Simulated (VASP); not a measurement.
A periodic (110) film of BAs (zinc blende) under uniaxial in-plane strain along [001], the other in-plane axis held at its unstrained length, normal axis and ions relaxed with PBEsol. Gaps from mBJ in VASP (PAW), over mesh and path in the film cell's folded zone.

```
strain (%)  gap (eV)
----------  --------
-1             1.548
+1             1.676
```

Q: Take the line through the two rows and predict the gap at +2 %.

A: The slope is 0.064 eV per cent, which gives 1.612 + (0.064)(+2) = 1.74 eV. The run gave 1.60 eV, -0.14 eV from the line, so the dependence isn't linear over this range; another valley or band may have taken over.

The compound is BAs in the zinc blende structure.
